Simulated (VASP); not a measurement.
Wanted: the native input for a VASP 6.6.1 run.

```
Task                   : band structure
Functional             : PBE
Potentials or basis    : VASP PAW PBE potentials, release 64 (Ga_d, N, P)
Cutoff                 : 520 eV
k mesh                 : 5 × 4 × 4
Occupations            : gaussian, width 0.02 eV
Spin                   : no spin polarisation
Further INCAR settings : ALGO = Normal; EDIFF = 1e-06; NBANDS = 86
```

The system is Ga2PN.

```xyz
16
Lattice="-2.4696 -5.0166 -2.4999 -5.0312 2.5364 2.5363 0.0000 5.0332 -5.0331" Properties=species:S:1:pos:R:3 pbc="T T T"
Ga   -2.4188    2.3853   -5.1645
Ga   -2.4188   -0.1313   -2.6479
Ga   -0.2789    2.4695   -2.5637
Ga   -0.2789   -0.0471   -0.0471
Ga   -5.1339    2.7152   -2.3179
Ga   -4.6793    0.0623   -4.9707
Ga   -5.1339    0.1986    0.1986
Ga   -4.6793   -2.4543   -2.4541
N    -3.6228    1.2629   -6.2868
N    -3.6228   -1.2537   -3.7702
N    -1.3585    1.2581   -3.7750
N    -1.3585   -1.2585   -1.2585
P    -6.2982    1.2833   -3.7499
P    -3.6739    3.8019   -3.7478
P    -6.2982   -1.2334   -1.2333
P    -3.6739    1.2853   -1.2312
```

The cell comes from a database or a generator and needn't be the stable form of this composition.

The input as run:

POSCAR

```
Ga2PN                                   
1.0
   -2.4695872880     -5.0165925861     -2.4999394876
   -5.0311665297      2.5363567347      2.5363179636
    0.0000067224      5.0332054327     -5.0331117544
  Ga              N               P             
     8     4     4
Direct
     0.5214613748854979    0.2248076424452586    0.8803741001172396
     0.5214613748854979    0.2248076424452586    0.3803741001172393
     0.0375247855049508    0.0370142293743268    0.5093810315482020
     0.0375247855049508    0.0370142293743268    0.0093810315482017
     0.4775935564191439    0.7859925203682911    0.6193963992427057
     0.9620054158555147    0.4578574103242518    0.7404920696236853
     0.4775935564191438    0.7859925203682911    0.1193963992427058
     0.9620054158555146    0.4578574103242518    0.2404920696236853
     0.8671045273219878    0.2944513839576302    0.9667766664464496
     0.8671045273219878    0.2944513839576302    0.4667766664464494
     0.3884130250948343    0.0793626486656773    0.5971075774953695
     0.3884130250948343    0.0793626486656773    0.0971075774953693
     0.8811150288550420    0.8193404350505724    0.7202780357234462
     0.3647822860630288    0.5511737298139920    0.8411941198029025
     0.8811150288550420    0.8193404350505724    0.2202780357234464
     0.3647822860630288    0.5511737298139920    0.3411941198029026
```

INCAR.step1

```
SYSTEM = Ga2PN
PREC     = Accurate       ! precision mode
ENCUT    = 520            ! plane-wave cutoff, eV
EDIFF    = 1E-6           ! SCF threshold, eV
ISMEAR   = 0              ! smearing method
SIGMA    = 0.02           ! smearing width, eV
LREAL    = .FALSE.        ! projectors in reciprocal space
LASPH    = .TRUE.         ! aspherical terms in the spheres
NELM     = 80             ! most SCF steps
ALGO     = Normal         ! electronic algorithm
ISIF     = 2              ! what is computed and relaxed
LWAVE    = .FALSE.        ! write WAVECAR
LCHARG   = .TRUE.         ! write CHGCAR
GGA      = PE             ! functional
NBANDS   = 86             ! bands
KPAR     = 8
```

KPOINTS.step1

```
Automatic mesh
0
G
  5 4 4
  0 0 0
```

INCAR.step2

```
SYSTEM = Ga2PN
PREC     = Accurate       ! precision mode
ENCUT    = 520            ! plane-wave cutoff, eV
EDIFF    = 1E-6           ! SCF threshold, eV
ISMEAR   = 0              ! smearing method
SIGMA    = 0.05           ! smearing width, eV
LREAL    = .FALSE.        ! projectors in reciprocal space
LASPH    = .TRUE.         ! aspherical terms in the spheres
NELM     = 80             ! most SCF steps
ALGO     = Normal         ! electronic algorithm
ISIF     = 2              ! what is computed and relaxed
LWAVE    = .FALSE.        ! write WAVECAR
LCHARG   = .FALSE.        ! write CHGCAR
GGA      = PE             ! functional
NBANDS   = 86             ! bands
ICHARG   = 11             ! starting density
KPAR     = 8
```

KPOINTS.step2

```
path XGY,LGZ,NGM,RG
10
line-mode
reciprocal
 0.0000000000  0.0000000000 -0.5000000000  X
 0.0000000000  0.0000000000  0.0000000000  G

 0.0000000000  0.0000000000  0.0000000000  G
 0.0000000000  0.5000000000  0.0000000000  Y

 0.0000000000  0.5000000000 -0.5000000000  L
 0.0000000000  0.0000000000  0.0000000000  G

 0.0000000000  0.0000000000  0.0000000000  G
 0.5000000000 -0.5000000000  0.0000000000  Z

 0.5000000000 -0.5000000000 -0.5000000000  N
 0.0000000000  0.0000000000  0.0000000000  G

 0.0000000000  0.0000000000  0.0000000000  G
 0.5000000000  0.0000000000  0.0000000000  M

 0.5000000000  0.0000000000 -0.5000000000  R
 0.0000000000  0.0000000000  0.0000000000  G
```

Potentials or basis: VASP PAW PBE potentials, release 64 (Ga_d, N, P).

Launch:

```bash
$ cat potpaw_PBE.64/Ga_d/POTCAR potpaw_PBE.64/N/POTCAR potpaw_PBE.64/P/POTCAR > POTCAR
$ cp INCAR.step1 INCAR
$ cp KPOINTS.step1 KPOINTS
$ mpirun -np 8 vasp_std > vasp.out
$ cp INCAR.step2 INCAR
$ cp KPOINTS.step2 KPOINTS
$ mpirun -np 8 vasp_std > vasp.out
```

It gave:

The band gap on the k mesh is 0.18 eV. The band gap along the path is 0.22 eV.

Caveat: the log is that of the step along the path at fixed density, whose energy, stress, charges and moments have no meaning.

Run time: 4.6 min on 8 MPI ranks on Intel(R) Xeon(R) 6975P-C (Granite Rapids), on a shared host, peak memory 1.1 GiB a rank.
